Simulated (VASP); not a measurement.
# YAuBr (P1) in VASP: notebook

One crystal, YAuBr, is run at these levels: PBE; tasks: single point.

All numbers are computed with VASP 6.6.1; they aren't measurements. Logs are shortened: lines on timing, memory, paths and dates and some standing lists are left out, and cuts for length are marked.

### Step 1. Starting point

The typed cell holds 6 atoms: a = 4.623 Å, b = 4.820 Å, c = 7.373 Å, α = 91.84°, β = 89.77°, γ = 59.65°.

The cell was built by a generator and needn't be a form met in nature.

### Step 2. Single point, PBE

Input file INCAR:

```
SYSTEM = YAuBr
PREC = Accurate
ENCUT = 520
EDIFF = 1E-6
ISMEAR = -1
SIGMA = 0.05
LREAL = .FALSE.
LASPH = .TRUE.
NELM = 100
ALGO = Normal
ISIF = 2
LWAVE = .FALSE.
LCHARG = .FALSE.
GGA = PE
NBANDS = 38
```

Input file KPOINTS:

```
regular mesh
0
G
  4 4 2
  0 0 0
```

Input file POSCAR:

```
YAuBr
1.0
    2.2503660000      4.0381350000      0.0101210000
   -2.4473590000      4.1518690000     -0.0756830000
    0.1364700000     -0.0602030000      7.3714280000
Br Y Au
2 2 2
Direct
    0.6889821456      0.6430370706      0.4746872365
    0.3300504971      0.3272791235      0.9863713008
   -0.0137473580      1.0186954961      0.2399807837
    0.9829334847      0.0048410334      0.7479933487
    0.6613806837      0.6682074896      0.0735253893
    0.3715464418      0.3224987195      0.5651400582
```

Potentials or basis: VASP PAW PBE potentials, release 64 (Br, Y_sv, Au).

Launch:

```bash
> cat potpaw_PBE.64/Br/POTCAR potpaw_PBE.64/Y_sv/POTCAR potpaw_PBE.64/Au/POTCAR > POTCAR
> mpirun -np 1 vasp_std > vasp.out
```

OUTCAR:

```text
SYSTEM = YAuBr
   PREC = Accurate
   ENCUT = 520
   EDIFF = 1E-6
   ISMEAR = -1
   LREAL = .FALSE.
   LASPH = .TRUE.
   NELM = 100
   ISIF = 2
   GGA = PE

 ion  position               nearest neighbor table
   1  0.689  0.643  0.475-   6 2.71   6 2.82   6 2.88   5 2.96   3 3.07   3 3.30   3 3.34   4 3.34
                             4 3.40   4 3.42
   2  0.330  0.327  0.986-   5 2.73   5 2.82   5 2.84   4 3.11   6 3.11   4 3.23   3 3.25   3 3.28
                             3 3.37   4 3.38
   3  0.986  0.019  0.240-   5 2.93   5 3.01   5 3.01   1 3.07   2 3.25   2 3.28   1 3.30   1 3.34
                             2 3.37   6 3.39   4 3.63   6 3.68   4 3.75   6 3.83
   4  0.983  0.005  0.748-   6 2.82   6 3.10   2 3.11   6 3.21   2 3.23   1 3.34   2 3.38   1 3.40
                             1 3.42   5 3.59   3 3.63   5 3.64   5 3.66   3 3.75
   5  0.661  0.668  0.074-   2 2.73   2 2.82   2 2.84   3 2.93   1 2.96   3 3.01   3 3.01   4 3.59
                             4 3.64   4 3.66
   6  0.372  0.322  0.565-   1 2.71   4 2.82   1 2.82   1 2.88   4 3.10   2 3.11   4 3.21   3 3.39
                             3 3.68   3 3.83

  LATTYP: Found a triclinic cell.
 ALAT       =     4.6998848842
 B/A-ratio  =     0.9836101579
 C/A-ratio  =     1.5687484116
 COS(alpha) =     0.0040665934
 COS(beta)  =     0.0369515564
 COS(gamma) =     0.4654692211

  Lattice vectors:

 A1 = (   4.6977250000,  -0.1137340000,   0.0858040000)
 A2 = (   2.2503660000,   4.0381350000,   0.0101210000)
 A3 = (   0.1364700000,  -0.0602030000,   7.3714280000)

Analysis of symmetry for initial positions (statically):
=====================================================================
 Subroutine PRICEL returns:
 Original cell was already a primitive cell.

 Routine SETGRP: Setting up the symmetry group for a
 triclinic supercell.

 Subroutine GETGRP returns: Found  1 space group operations
 (whereof  1 operations were pure point group operations)
 out of a pool of  2 trial point group operations.

The static configuration has the point symmetry C_1 .

Analysis of symmetry for dynamics (positions and initial velocities):
=====================================================================
 Subroutine PRICEL returns:
 Original cell was already a primitive cell.

 Routine SETGRP: Setting up the symmetry group for a
 triclinic supercell.

 Subroutine GETGRP returns: Found  1 space group operations
 (whereof  1 operations were pure point group operations)
 out of a pool of  2 trial point group operations.

The dynamic configuration has the point symmetry C_1 .

[... 104 lines left out ...]
   NSW    =      0    number of steps for IOM
   IBRION =     -1    ionic relax: 0-MD 1-quasi-New 2-CG
   NFREE  =      0    steps in history (QN), initial steepest desc. (CG)
   ISIF   =      2    stress and relaxation
   ISYM   =      2    0-nonsym 1-usesym 2-fastsym
   POTIM  = 0.5000    time-step for ionic-motion
   TEBEG  =    0.0;   TEEND  =   0.0 temperature during run
   PSTRESS=    0.0 pullay stress
   NELECT =      58.0000    total number of electrons
   NUPDOWN=      -1.0000    fix difference up-down
   EMIN   =  10.00;   EMAX   =-10.00  energy-range for DOS
   EFERMI =   0.00;   METHOD = LEGACY
   ISMEAR =    -1;   SIGMA  =   0.05  broadening in eV -4-tet -1-fermi 0-gaus
   EFERMI_NEDOS =   21; number of points for ismear=-14 and -15
   IALGO  =     38    algorithm
   IMIX   =      4    mixing-type and parameters
     AMIX     =   0.40;   BMIX     =  1.00
     AMIX_MAG =   1.60;   BMIX_MAG =  1.00
  volume/ion in A,a.u.               =      23.61       159.34
  Fermi-wavevector in a.u.,A,eV,Ry     =   1.215611  2.297173 20.105483  1.477711
  Thomas-Fermi vector in A             =   2.350993
   LORBIT       =      0    0 simple, 1 ext, 2 COOP (PROOUT), +10 PAW based schemes
   GGA     = PE    functional components
   LHFCALC =     F    Hartree Fock is set to
   AEXX    =    0.0000 exact exchange contribution
   IVDW    =     0    specifies the selected vdW correction
   LEPSILON=     F    determine dielectric tensor
   LRPA    =     F    only Hartree local field effects (RPA)
 non-spin polarized calculation
  energy-cutoff  :      520.00
  volume of cell :      141.67
 maximum number of plane-waves:      3838
 NGX is ok and might be reduce to    36
   NGX = 17   NGY = 17   NGZ = 27

 number of electron      58.0000002 magnetization

 Free energy of the ion-electron system (eV)
  ---------------------------------------------------
  ext. energy  EPLUGINS =         0.00000000
  ---------------------------------------------------
  free energy    TOTEN  =       -24.82875824 eV

  energy without entropy =      -24.80358226  energy(sigma->0) =      -24.81617025

 E-fermi :   6.3048     XC(G=0): -10.4018

 val. band max:        6.2981805075   @ k =   0.0000   0.0000   0.0000
 cond. band min:       6.3127666688   @ k =  -0.0000   0.0000   0.5000
 fundamental gap:      0.0145861612
 Fermi energy:         6.3047524843

 k-point     1 :       0.0000    0.0000    0.0000
  band No.  band energies     occupation
      1     -37.6027      2.00000
      2     -37.5396      2.00000
      3     -17.6466      2.00000
      4     -17.6106      2.00000
      5     -17.5819      2.00000
      6     -17.5525      2.00000
[... 809 lines left out ...]
     37       8.6536      0.00000
     38       8.8713      0.00000

------------------------ aborting loop because EDIFF is reached ----------------------------------------

  FORCE on cell =-STRESS in cart. coord.  units (eV):
  Direction    XX          YY          ZZ          XY          YZ          ZX
  --------------------------------------------------------------------------------------
  -------------------------------------------------------------------------------------
  Total        6.3519030      5.9424536      4.6394853      0.0773695     -0.1887464      0.7122625
  in kB       71.8366951     67.2060374     52.4701490      0.8750089     -2.1346228      8.0553155
  external PRESSURE =      63.8376272 kB  Pullay stress =       0.0000000 kB

 VOLUME and BASIS-vectors are now :
 -----------------------------------------------------------------------------
  energy-cutoff  :      520.00
  volume of cell :      141.67
      direct lattice vectors                 reciprocal lattice vectors
     2.250366000  4.038135000  0.010121000     0.216004360  0.127271893 -0.002959530
    -2.447359000  4.151869000 -0.075683000    -0.210122838  0.117084803  0.004846323
     0.136470000 -0.060203000  7.371428000    -0.002453922  0.001027374  0.135712746

 POSITION                                       TOTAL-FORCE (eV/Angst)
 -----------------------------------------------------------------------------------
      0.04150      5.42343      3.45743        -0.034977      0.458309      0.233215
      0.07637      2.63223      7.24954         0.182930      0.035093      0.131214
      2.20642      4.04580      1.77757        -0.075612     -0.087856      0.139960
      2.30219      3.94429      5.52336         0.571447      0.428809     -0.050833
     -0.13696      5.44063      0.49811        -0.229952     -0.016472     -0.457837
      0.12397      2.80530      4.14524        -0.413836     -0.817882      0.004281
 -----------------------------------------------------------------------------------
    total drift:                               -0.000250     -0.000423     -0.000206

  FREE ENERGIE OF THE ION-ELECTRON SYSTEM (eV)
  ---------------------------------------------------
  free  energy   TOTEN  =       -24.8287582447 eV

  energy  without entropy=      -24.8035822632  energy(sigma->0) =      -24.81617025
```

Run time: 84 s. Hardware: 1 thread of Intel Xeon Platinum 8488C (Sapphire Rapids), shared host; peak memory 0.32 GiB.

What came out:

```yaml
Free_energy: -24.8288 eV
Pressure: 6.4 GPa
Largest_force: 0.917 eV/Å
Band_gap_on_the_k_mesh: none (metal or under the smearing width)
```

Forces in eV/Å, atoms in the order of the input:
```
Br  -0.035  0.458  0.233
Br   0.183  0.035  0.131
Y   -0.076 -0.088  0.140
Y    0.571  0.429 -0.051
Au  -0.230 -0.016 -0.458
Au  -0.414 -0.818  0.004
```

Stress tensor (GPa, compression positive):
```
 7.18  0.09  0.81
 0.09  6.72 -0.21
 0.81 -0.21  5.25
```

Levels at points of the mesh, in eV from the Fermi level:
| k point | band 25 | band 26 | band 27 | band 28 | band 29 | band 30 | band 31 | band 32 | band 33 | band 34 |
| --- | --- | --- | --- | --- | --- | --- | --- | --- | --- | --- |
| (0.00, 0.00, 0.00) | -3.31 | -3.00 | -2.90 | -2.33 | -0.67 | -0.21 | -0.01 | 0.80 | 0.95 | 1.66 |
| (0.50, 0.00, 0.00) | -4.08 | -3.61 | -1.84 | -1.53 | 0.16 | 0.65 | 0.84 | 1.52 | 1.82 | 2.34 |
| (0.00, 0.50, 0.00) | -4.03 | -3.54 | -1.62 | -1.53 | 0.11 | 0.50 | 0.78 | 1.44 | 1.78 | 2.15 |
| (0.50, 0.50, 0.00) | -4.16 | -3.58 | -1.70 | -1.50 | 0.09 | 0.49 | 0.76 | 1.39 | 1.75 | 2.15 |
| (0.00, 0.00, 0.50) | -3.19 | -3.08 | -2.59 | -2.39 | 0.01 | 0.11 | 0.25 | 0.50 | 0.54 | 0.67 |
| (0.50, 0.00, 0.50) | -3.74 | -3.69 | -1.55 | -1.48 | -0.21 | 0.02 | 1.26 | 1.46 | 1.60 | 1.83 |
| (0.00, 0.50, 0.50) | -3.81 | -3.68 | -1.43 | -1.24 | -0.19 | -0.06 | 1.14 | 1.24 | 1.63 | 1.68 |
| (0.50, 0.50, 0.50) | -3.88 | -3.63 | -1.45 | -1.38 | -0.19 | 0.01 | 1.17 | 1.24 | 1.60 | 1.72 |

Caveat: the k mesh is coarse (spacing up to 0.43 Å⁻¹), so the values aren't converged.

### Step 3. Single point, PBE

Input file INCAR:

```
SYSTEM = YAuBr
PREC     = Accurate       ! precision mode
ENCUT    = 520            ! plane-wave cutoff, eV
EDIFF    = 1E-6           ! SCF threshold, eV
ISMEAR   = -1             ! smearing method
SIGMA    = 0.05           ! smearing width, eV
LREAL    = .FALSE.        ! projectors in reciprocal space
LASPH    = .TRUE.         ! aspherical terms in the spheres
NELM     = 100            ! most SCF steps
ALGO     = Normal         ! electronic algorithm
ISIF     = 2              ! what is computed and relaxed
LWAVE    = .FALSE.        ! write WAVECAR
LCHARG   = .TRUE.         ! write CHGCAR
GGA      = PE             ! functional
LELF     = .TRUE.         ! ELF
LVHAR    = .TRUE.       
NBANDS   = 38             ! bands
```

Input file KPOINTS:

```
Automatic mesh
0
G
  4 4 2
  0 0 0
```

Input file POSCAR:

```
YAuBr
1.0
    2.2503660000      4.0381350000      0.0101210000
   -2.4473590000      4.1518690000     -0.0756830000
    0.1364700000     -0.0602030000      7.3714280000
Br Y Au
2 2 2
Direct
    0.6822490167      0.6478515734      0.4791704278
    0.3213221153      0.3163564018      0.9976648623
   -0.0309537816      1.0394013547      0.2343855622
    0.9881476099     -0.0133927453      0.7470312882
    0.6623740266      0.6593709680      0.0684288425
    0.3822384711      0.3326974621      0.5667961359
```

Potentials or basis: VASP PAW PBE potentials, release 64 (Br, Y_sv, Au).

Launch:

```bash
> cat potpaw_PBE.64/Br/POTCAR potpaw_PBE.64/Y_sv/POTCAR potpaw_PBE.64/Au/POTCAR > POTCAR
> mpirun -np 1 vasp_std > vasp.out
```

It took 86 s on 1 thread of Intel Xeon Platinum 8488C (Sapphire Rapids), shared host; peak memory 0.32 GiB.

It converged, with:

```
Free energy            : -24.7161 eV
Pressure               : 6.9 GPa
Largest force          : 1.532 eV/Å
Band gap on the k mesh : none (metal or under the smearing width)
```

Forces on the atoms (eV/Å):
```
Br  -0.078  0.985 -0.049
Br   0.357  0.232 -0.013
Y    0.310 -0.219  0.229
Y    0.451  0.573  0.021
Au  -0.690 -0.087 -0.342
Au  -0.350 -1.484  0.154
```

Stress tensor (GPa, compression positive):
```
 8.32 -0.59  0.98
-0.59  7.62 -0.74
 0.98 -0.74  4.70
```

Levels at points of the mesh, in eV from the Fermi level:
| k point | band 26 | band 27 | band 28 | band 29 | band 30 | band 31 | band 32 | band 33 |
| --- | --- | --- | --- | --- | --- | --- | --- | --- |
| (0.00, 0.00, 0.00) | -3.03 | -2.81 | -2.31 | -0.62 | -0.17 | -0.01 | 0.88 | 0.99 |
| (0.50, 0.00, 0.00) | -3.61 | -1.87 | -1.45 | 0.19 | 0.70 | 0.81 | 1.51 | 1.86 |
| (0.00, 0.50, 0.00) | -3.53 | -1.63 | -1.35 | 0.22 | 0.57 | 0.82 | 1.60 | 1.81 |
| (0.50, 0.50, 0.00) | -3.60 | -1.74 | -1.44 | 0.15 | 0.41 | 0.72 | 1.36 | 1.79 |
| (0.00, 0.00, 0.50) | -3.05 | -2.64 | -2.30 | -0.02 | 0.12 | 0.23 | 0.53 | 0.60 |
| (0.50, 0.00, 0.50) | -3.63 | -1.58 | -1.45 | -0.20 | 0.04 | 1.20 | 1.50 | 1.59 |
| (0.00, 0.50, 0.50) | -3.57 | -1.39 | -1.18 | -0.17 | -0.11 | 1.03 | 1.33 | 1.76 |
| (0.50, 0.50, 0.50) | -3.55 | -1.48 | -1.34 | -0.20 | 0.05 | 1.07 | 1.25 | 1.62 |

Caveat: the k mesh is coarse (spacing up to 0.43 Å⁻¹), so the values aren't converged; forces of over 1 eV/Å show positions far from the minimum, so gaps and moduli don't describe the material at rest. The run has no spin-orbit coupling, so splittings on Au are missing.

### Step 4. Single point, PBE

Input file INCAR:

```
PREC = Accurate
ENCUT = 520
EDIFF = 1E-7
ISMEAR = -1
SIGMA = 0.05
LREAL = False
LASPH = True
NELM = 100
ALGO = Normal
ISIF = 2
LWAVE = False
LCHARG = False
GGA = PE
NBANDS = 38
```

Input file KPOINTS:

```
Automatic mesh
0
Gamma
  4 4 2
```

Input file POSCAR:

```
YAuBr
1.0
    2.2503660000      4.0381350000      0.0101210000
   -2.4473590000      4.1518690000     -0.0756830000
    0.1364700000     -0.0602030000      7.3714280000
Br Y Au
2 2 2
Direct
    0.6782462919      0.6550342262      0.4832381765
    0.3154154507      0.3052285310      1.0081232959
   -0.0462568726      1.0569680823      0.2297812149
    0.9961848695     -0.0308360072      0.7461908129
    0.6619656313      0.6522856835      0.0632907468
    0.3899463536      0.3413275640      0.5684990815
```

Launch:

```bash
> cat potpaw_PBE.64/Br/POTCAR potpaw_PBE.64/Y_sv/POTCAR potpaw_PBE.64/Au/POTCAR > POTCAR
> mpirun -np 1 vasp_std > vasp.out
```

Wall time 87 s (1 thread of Intel Xeon Platinum 8488C (Sapphire Rapids), shared host); peak memory 0.32 GiB.

The run converged. Its results:

| Item | Value |
| --- | --- |
| Free energy | -24.5388 eV |
| Pressure | 7.7 GPa |
| Largest force | 1.968 eV/Å |
| Band gap on the k mesh | none (metal or under the smearing width) |

Forces in eV/Å, atoms in the order of the input:
```
Br  -0.098  1.368 -0.315
Br   0.450  0.429 -0.139
Y    0.670 -0.425  0.424
Y    0.196  0.663  0.129
Au  -1.100 -0.088 -0.360
Au  -0.118 -1.947  0.260
```

Stress tensor (GPa, compression positive):
```
 9.75 -1.27  1.05
-1.27  8.84 -1.19
 1.05 -1.19  4.52
```

Levels at points of the mesh, in eV from the Fermi level:
| k point | band 27 | band 28 | band 29 | band 30 | band 31 | band 32 |
| --- | --- | --- | --- | --- | --- | --- |
| (0.00, 0.00, 0.00) | -2.75 | -2.27 | -0.53 | -0.08 | -0.02 | 0.90 |
| (0.50, 0.00, 0.00) | -1.89 | -1.39 | 0.19 | 0.76 | 0.79 | 1.49 |
| (0.00, 0.50, 0.00) | -1.63 | -1.15 | 0.32 | 0.66 | 0.87 | 1.72 |
| (0.50, 0.50, 0.00) | -1.78 | -1.40 | 0.16 | 0.36 | 0.71 | 1.31 |
| (0.00, 0.00, 0.50) | -2.68 | -2.22 | -0.05 | 0.14 | 0.24 | 0.58 |
| (0.50, 0.00, 0.50) | -1.60 | -1.43 | -0.18 | 0.04 | 1.09 | 1.52 |
| (0.00, 0.50, 0.50) | -1.32 | -1.12 | -0.14 | -0.13 | 0.96 | 1.38 |
| (0.50, 0.50, 0.50) | -1.51 | -1.34 | -0.16 | 0.08 | 0.97 | 1.26 |

Caveat: the k mesh is coarse (spacing up to 0.43 Å⁻¹), so the values aren't converged; forces of over 1 eV/Å show positions far from the minimum, so gaps and moduli don't describe the material at rest. The run has no spin-orbit coupling, so splittings on Au are missing.
